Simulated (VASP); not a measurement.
The system is RuF2.

```
Ru F
1.0
     1.47662    0.85253    4.46437
    -1.47662    0.85253    4.46437
     0.00000   -1.70505    4.46437
Ru F
1 2
Direct
  0.00000 0.00000 0.00000
  0.25200 0.25200 0.25200
  0.74800 0.74800 0.74800
```

The cell was built by a generator and needn't be a form met in nature.

Base run:

* Program: VASP 6.6.1
* Functional: PBEsol
* Potentials or basis: VASP PAW PBE potentials, release 64 (Ru_pv, F)
* Cutoff: 520 eV
* k mesh: 7 × 7 × 7
* Occupations: gaussian, width 0.05 eV
* Spin: collinear spin, ferromagnetic start
* Starting moments: [1.0, 0.0, 0.0] μB
* Fixed moment: 4 μB

Its results: pressure 61.1 GPa; net moment 4.00 μB per cell; largest force 4.930 eV/Å.

Question: The run is repeated on the same cell with these changes: fixed moment from 4 μB to none; further incar settings from ALGO = Normal; EDIFF = 1e-06; NBANDS = 25 to ALGO = Fast; EDIFF = 1e-06. What comes out?

Answer: Pressure 23.8 GPa; net moment 0.00 μB per cell; largest force 1.137 eV/Å.

Caveats: the moment is held away from its start (some runs); the pressure on the cell as given is tens of GPa (some runs); the PAW data sets were made with another functional, which shifts forces and pressure a little (some runs); the total moment is fixed, so each spin has its own Fermi level (some runs); so large a pressure means that the cell lies far from this level's equilibrium, or that cutoff or potentials fall short (some runs); the potentials were made for another functional, which shifts forces and pressure (some runs).

Run times: of two timed runs behind this (PBEsol single point; inputs of 3 atoms), the shorter took 71 s of wall time and the longer 78 s, on one MPI rank of AMD EPYC 9R45 (Zen 5). Launch command: `mpirun -np 1 vasp_std > vasp.out`. The hosts were shared with other jobs, which can slow a run.
